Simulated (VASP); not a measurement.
# LiTeO3 (Pm-3m) in VASP: further runs, part 2 of 2

VASP 6.6.1.

## Step 3: Relaxation of cell and atoms, PBEsol

This run uses another cell than the first one, of 8.50 Å³/atom, 0.657 times its volume.

INCAR reads:

```
PREC = Accurate ; ENCUT = 600
EDIFF = 1E-6 ; ISMEAR = 1
SIGMA = 0.05 ; LREAL = False
LASPH = True ; NELM = 80
ALGO = Normal ; ISIF = 3
LWAVE = False ; LCHARG = False
GGA = PS ; IBRION = 2
NSW = 60 ; EDIFFG = -0.02
```

KPOINTS reads:

```
Automatic mesh
0
Gamma
  6 6 6
```

POSCAR reads:

```
LiTeO3
1.0
    3.4900000000      0.0000000000      0.0000000000
    0.0000000000      3.4900000000      0.0000000000
    0.0000000000      0.0000000000      3.4900000000
Li Te O
1 1 3
Direct
    0.0000000000      0.0000000000      0.0000000000
    0.5000000000      0.5000000000      0.5000000000
    0.5000000000      0.5000000000      0.0000000000
    0.0000000000      0.5000000000      0.5000000000
    0.5000000000      0.0000000000      0.5000000000
```

Potentials or basis: VASP PAW PBE potentials, release 64 (Li_sv, Te, O).

Run with:

```
> cat potpaw_PBE.64/Li_sv/POTCAR potpaw_PBE.64/Te/POTCAR potpaw_PBE.64/O/POTCAR > POTCAR
> mpirun -np 1 vasp_std > vasp.out
```

OUTCAR:

```text
PREC = Accurate
   ENCUT = 600
   EDIFF = 1E-6
   ISMEAR = 1
   LREAL = False
   LASPH = True
   NELM = 80
   ISIF = 3
   GGA = PS
   IBRION = 2
   NSW = 60
   EDIFFG = -0.02

 ion  position               nearest neighbor table
   1  0.000  0.000  0.000-   2 3.02   2 3.02   2 3.02   2 3.02   2 3.02   2 3.02   2 3.02   2 3.02

   2  0.500  0.500  0.500-   3 1.75   4 1.75   5 1.75   3 1.75   5 1.75   4 1.75   1 3.02   1 3.02
                             1 3.02   1 3.02   1 3.02   1 3.02   1 3.02   1 3.02
   3  0.500  0.500  0.000-   2 1.75   2 1.75
   4  0.000  0.500  0.500-   2 1.75   2 1.75
   5  0.500  0.000  0.500-   2 1.75   2 1.75

  LATTYP: Found a simple cubic cell.
 ALAT       =     3.4900000000

  Lattice vectors:

 A1 = (   3.4900000000,   0.0000000000,   0.0000000000)
 A2 = (   0.0000000000,   3.4900000000,   0.0000000000)
 A3 = (   0.0000000000,   0.0000000000,   3.4900000000)

Analysis of symmetry for initial positions (statically):
=====================================================================
 Subroutine PRICEL returns:
 Original cell was already a primitive cell.

 Routine SETGRP: Setting up the symmetry group for a
 simple cubic supercell.

 Subroutine GETGRP returns: Found 48 space group operations
 (whereof 48 operations were pure point group operations)
 out of a pool of 48 trial point group operations.

The static configuration has the point symmetry O_h .

Analysis of symmetry for dynamics (positions and initial velocities):
=====================================================================
 Subroutine PRICEL returns:
 Original cell was already a primitive cell.

 Routine SETGRP: Setting up the symmetry group for a
 simple cubic supercell.

 Subroutine GETGRP returns: Found 48 space group operations
 (whereof 48 operations were pure point group operations)
 out of a pool of 48 trial point group operations.

The dynamic configuration has the point symmetry O_h .

 Subroutine INISYM returns: Found 48 space group operations
 (whereof 48 operations are pure point group operations),
 and found     1 'primitive' translations

----------------------------------------------------------------------------------------

                                     Primitive cell

  volume of cell :      42.5085

  direct lattice vectors                    reciprocal lattice vectors
     3.490000000  0.000000000  0.000000000     0.286532951  0.000000000  0.000000000
     0.000000000  3.490000000  0.000000000     0.000000000  0.286532951  0.000000000
     0.000000000  0.000000000  3.490000000     0.000000000  0.000000000  0.286532951

  length of vectors
     3.490000000  3.490000000  3.490000000     0.286532951  0.286532951  0.286532951

  position of ions in fractional coordinates (direct lattice)
     0.000000000  0.000000000  0.000000000
     0.500000000  0.500000000  0.500000000
     0.500000000  0.500000000  0.000000000
     0.000000000  0.500000000  0.500000000
     0.500000000  0.000000000  0.500000000

  ion indices of the primitive-cell ions
   primitive index   ion index
                 1           1
                 2           2
                 3           3
                 4           4
                 5           5

----------------------------------------------------------------------------------------

 KPOINTS: Automatic mesh

Automatic generation of k-mesh.
 Grid dimensions read from file:
 generate k-points for:    6    6    6

 Generating k-lattice:

  Cartesian coordinates                     Fractional coordinates (reciprocal lattice)
     0.047755492  0.000000000  0.000000000     0.166666667  0.000000000  0.000000000
     0.000000000  0.047755492  0.000000000     0.000000000  0.166666667  0.000000000
     0.000000000  0.000000000  0.047755492     0.000000000  0.000000000  0.166666667

  Length of vectors
     0.047755492  0.047755492  0.047755492

  Shift w.r.t. Gamma in fractional coordinates (k-lattice)
     0.000000000  0.000000000  0.000000000

 Subroutine IBZKPT returns following result:
 ===========================================

 Found     20 irreducible k-points:

 Following reciprocal coordinates:
            Coordinates               Weight
  0.000000  0.000000  0.000000      1.000000
  0.166667  0.000000  0.000000      6.000000
  0.333333  0.000000  0.000000      6.000000
  0.500000  0.000000  0.000000      3.000000
  0.166667  0.166667  0.000000     12.000000
  0.333333  0.166667  0.000000     24.000000
[... 12 lines left out ...]
  0.500000  0.500000  0.333333      6.000000
  0.500000  0.500000  0.500000      1.000000
   k-points           NKPTS =     20   k-points in BZ     NKDIM =     20   number of bands    NBANDS=     17
   number of dos      NEDOS =    301   number of ions     NIONS =      5
   total plane-waves  NPLWV =  21952
   dimension x,y,z NGX =    28 NGY =   28 NGZ =   28
   dimension x,y,z NGXF=    56 NGYF=   56 NGZF=   56
   ions per type =               1   1   3
   NGX,Y,Z   is equivalent  to a cutoff of  13.34, 13.34, 13.34 a.u.
   NGXF,Y,Z  is equivalent  to a cutoff of  26.68, 26.68, 26.68 a.u.
 SYSTEM =  unknown system
   PREC   = accura    normal or accurate (medium, high low for compatibility)
   ISTART =      0    job   : 0-new  1-cont  2-samecut
   ICHARG =      2    charge: 1-file 2-atom 10-const
   ISPIN  =      1    spin polarized calculation?
   LNONCOLLINEAR =      F non collinear calculations
   LSORBIT =      F    spin-orbit coupling
   LASPH  =      T    aspherical Exc in radial PAW
   ENCUT  =  600.0 eV  44.10 Ry    6.64 a.u.   6.97  6.97  6.97*2*pi/ulx,y,z
   NELM   =     80;   NELMIN=  2; NELMDL= -5     # of ELM steps
   EDIFF  = 0.1E-05   stopping-criterion for ELM
   LREAL  =      F    real-space projection
   EDIFFG = -.2E-01   stopping-criterion for IOM
   NSW    =     60    number of steps for IOM
   IBRION =      2    ionic relax: 0-MD 1-quasi-New 2-CG
   NFREE  =      1    steps in history (QN), initial steepest desc. (CG)
   ISIF   =      3    stress and relaxation
   ISYM   =      2    0-nonsym 1-usesym 2-fastsym
   POTIM  = 0.5000    time-step for ionic-motion
   TEBEG  =    0.0;   TEEND  =   0.0 temperature during run
   PSTRESS=    0.0 pullay stress
   NELECT =      27.0000    total number of electrons
   NUPDOWN=      -1.0000    fix difference up-down
   EMIN   =  10.00;   EMAX   =-10.00  energy-range for DOS
   EFERMI =   0.00;   METHOD = LEGACY
   ISMEAR =     1;   SIGMA  =   0.05  broadening in eV -4-tet -1-fermi 0-gaus
   EFERMI_NEDOS =   21; number of points for ismear=-14 and -15
   IALGO  =     38    algorithm
   IMIX   =      4    mixing-type and parameters
     AMIX     =   0.40;   BMIX     =  1.00
     AMIX_MAG =   1.60;   BMIX_MAG =  1.00
  volume/ion in A,a.u.               =       8.50        57.37
  Fermi-wavevector in a.u.,A,eV,Ry     =   1.407248  2.659313 26.944258  1.980347
  Thomas-Fermi vector in A             =   2.529526
   LORBIT       =      0    0 simple, 1 ext, 2 COOP (PROOUT), +10 PAW based schemes
   GGA     = PS    functional components
   LHFCALC =     F    Hartree Fock is set to
   AEXX    =    0.0000 exact exchange contribution
   IVDW    =     0    specifies the selected vdW correction
   LEPSILON=     F    determine dielectric tensor
   LRPA    =     F    only Hartree local field effects (RPA)
 conjugate gradient relaxation of ions
 non-spin polarized calculation
 Methfessel and Paxton  Order N= 1 SIGMA  =   0.05
  energy-cutoff  :      600.00
  volume of cell :       42.51
 maximum number of plane-waves:      1452
 NGX is ok and might be reduce to    28
   NGX = 13   NGY = 13   NGZ = 13

--------------------------------------- Ionic step        1  -------------------------------------------

 number of electron      27.0000005 magnetization

 Free energy of the ion-electron system (eV)
  ---------------------------------------------------
  ext. energy  EPLUGINS =         0.00000000
  ---------------------------------------------------
  free energy    TOTEN  =       -19.24139322 eV

  energy without entropy =      -19.24174538  energy(sigma->0) =      -19.24151061

 E-fermi :  15.1907     XC(G=0): -11.9652

 val. band max:       15.1416536998   @ k =   0.1667   0.1667   0.1667
 cond. band min:      15.2428303953   @ k =   0.3333   0.0000   0.0000
 fundamental gap:      0.1011766955
 Fermi energy:        15.1907192765

 k-point     1 :       0.0000    0.0000    0.0000
  band No.  band energies     occupation
      1     -35.4816      2.00000
      2     -15.3636      2.00000
      3      -8.9506      2.00000
      4      -8.9506      2.00000
      5      -1.8014      2.00000
      6      -1.8014      2.00000
[... 949 lines left out ...]
  energy  without entropy=      -26.7932823382  energy(sigma->0) =      -26.79438145

--------------------------------------- Ionic step        5  -------------------------------------------

 number of electron      27.0000027 magnetization

 Free energy of the ion-electron system (eV)
  ---------------------------------------------------
  ext. energy  EPLUGINS =         0.00000000
  ---------------------------------------------------
  free energy    TOTEN  =       -26.81069587 eV

  energy without entropy =      -26.80924863  energy(sigma->0) =      -26.81021346

 E-fermi :   5.2871     XC(G=0):  -9.8794

 val. band max:        5.2865180401   @ k =   0.3333   0.3333   0.1667
 cond. band min:       5.5041474871   @ k =   0.5000   0.1667   0.0000
 fundamental gap:      0.2176294470
 Fermi energy:         5.2870635685

 k-point     1 :       0.0000    0.0000    0.0000
  band No.  band energies     occupation
      1     -41.1673      2.00000
      2     -16.0878      2.00000
      3     -12.6751      2.00000
      4     -12.6751      2.00000
      5      -3.7292      2.00000
      6      -3.7292      2.00000
[... 421 lines left out ...]
  FREE ENERGIE OF THE ION-ELECTRON SYSTEM (eV)
  ---------------------------------------------------
  free  energy   TOTEN  =       -26.8106958747 eV

  energy  without entropy=      -26.8092486313  energy(sigma->0) =      -26.81021346

 reached required accuracy - stopping structural energy minimisation
```

CONTCAR:

```text
LiTeO3
   1.00000000000000
     4.0038526871666322   -0.0000000000000000    0.0000000000000000
     0.0000000000000000    4.0038526871666322   -0.0000000000000000
    -0.0000000000000000   -0.0000000000000000    4.0038526871666331
  Li              Te              O
     1     1     3
Direct
     0.0000000000000000    0.0000000000000000    0.0000000000000000
     0.5000000000000000    0.5000000000000000    0.5000000000000000
     0.5000000000000000    0.5000000000000000    0.0000000000000000
     0.0000000000000000    0.5000000000000000    0.5000000000000000
     0.5000000000000000    0.0000000000000000    0.5000000000000000

  0.00000000E+00  0.00000000E+00  0.00000000E+00
  0.00000000E+00  0.00000000E+00  0.00000000E+00
  0.00000000E+00  0.00000000E+00  0.00000000E+00
  0.00000000E+00  0.00000000E+00  0.00000000E+00
  0.00000000E+00  0.00000000E+00  0.00000000E+00
```

It took 50 s on 1 thread of Intel Xeon Platinum 8488C (Sapphire Rapids), shared host; peak memory 0.17 GiB.

What came out:

```
Free energy                            : -26.8107 eV
Relaxed volume                         : 12.84 Å³/atom
Relaxed cell                           : a = 4.004 Å, b = 4.004 Å, c = 4.004 Å, α = 90.00°, β = 90.00°, γ = 90.00°
Space group after relaxing (to 0.05 Å) : Pm-3m (No. 221)
Energy gained by relaxing              : 1513.9 meV/atom
Ionic steps                            : 5
Pressure after relaxing                : 0.1 GPa
```

The path:
```csv
step,energy change (eV),largest force (eV/Å),pressure (GPa),volume (Å³)
1,0.0000,0.0000,150.09,42.51
2,0.0412,0.0000,-35.45,112.74
3,-7.4555,0.0000,-8.78,68.18
4,-7.5535,0.0000,-3.48,65.66
5,-7.5693,0.0000,0.14,64.19
```

Final structure:
```
CELL_PARAMETERS angstrom
4.00385 0.00000 0.00000
0.00000 4.00385 0.00000
0.00000 0.00000 4.00385
ATOMIC_POSITIONS crystal
Li 0.00000 0.00000 0.00000
Te 0.50000 0.50000 0.50000
O 0.50000 0.50000 0.00000
O 0.00000 0.50000 0.50000
O 0.50000 0.00000 0.50000
```

Caveat: the cutoff is under 1.25 times the usual one of these potentials, so pressure, stress and relaxed cells hold a basis-set (Pulay) error; the volume moved by over 15 % at a fixed basis, so the end points are rough; the PAW data sets were made with another functional, which shifts forces and pressure a little; spin-orbit coupling is left out, which moves the levels of the heavy elements; an odd number of electrons without spin polarisation forces a metal; a magnetic or distorted state may lie lower.
